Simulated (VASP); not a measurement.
VASP runs on W (space group Im-3m) share one base input (PBE GGA, plane waves, VASP's PBE PAW potentials (set 64)) and change the settings named in each case.

### INCAR
```
SYSTEM=W
PREC=Accurate; ENCUT=300; LREAL=.FALSE.
LASPH=.TRUE.
EDIFF=1E-6; NELM=100; ALGO=Normal
LMAXMIX=6
ISMEAR=0; SIGMA=0.272
GGA=PE
ISIF=2
LWAVE=.FALSE.; LCHARG=.FALSE.
```

File POSCAR:
```
W
1
   -1.5777100000     1.5777100000     1.5777100000
    1.5777100000    -1.5777100000     1.5777100000
    1.5777100000     1.5777100000    -1.5777100000
W
1
Direct
  0.0000000000   0.0000000000   0.0000000000
```

File KPOINTS:
```
K-points
0
gamma
 19 19 19
```

POTCAR, in this order: W_sv (PBE.64 set). Program: vasp_std.

| change | E(σ→0) (eV/atom) | pressure (GPa) | −TS (eV) |
|---|---|---|---|
| base run | -12.9422 | 8.19 | -0.0157 |
| GGA removed, POTCAR W_sv (LDA.64 set) | -14.1047 | -5.34 | -0.0159 |
| GGA_COMPAT = .FALSE., LNONCOLLINEAR = .TRUE., LSORBIT = .TRUE., MAGMOM = 0.0 0.0 0.0, program vasp_ncl | -13.7642 | 9.07 | -0.0139 |
| KPOINTS 6×6×6 Γ-centred mesh | -12.9890 | 6.41 | -0.0243 |
 Energies of different potentials or functionals have different zeros.  Unless said otherwise, spin-orbit coupling is left out, though it shifts the bands of the heavy elements here. At 300 eV the pressure can carry a Pulay error.

Left out are runs that ran out of time, are held back, or changed the cell or the kind of run, fixed moments of cells without a moment, rows past the twelfth, gaps on odd meshes, pressures of charged cells and columns that move by less than the noise.

The structure comes from a computed database's W entry; how it stands against other phases isn't given here. The cell was not relaxed at this level, its lattice was scaled by up to 2.5 %.
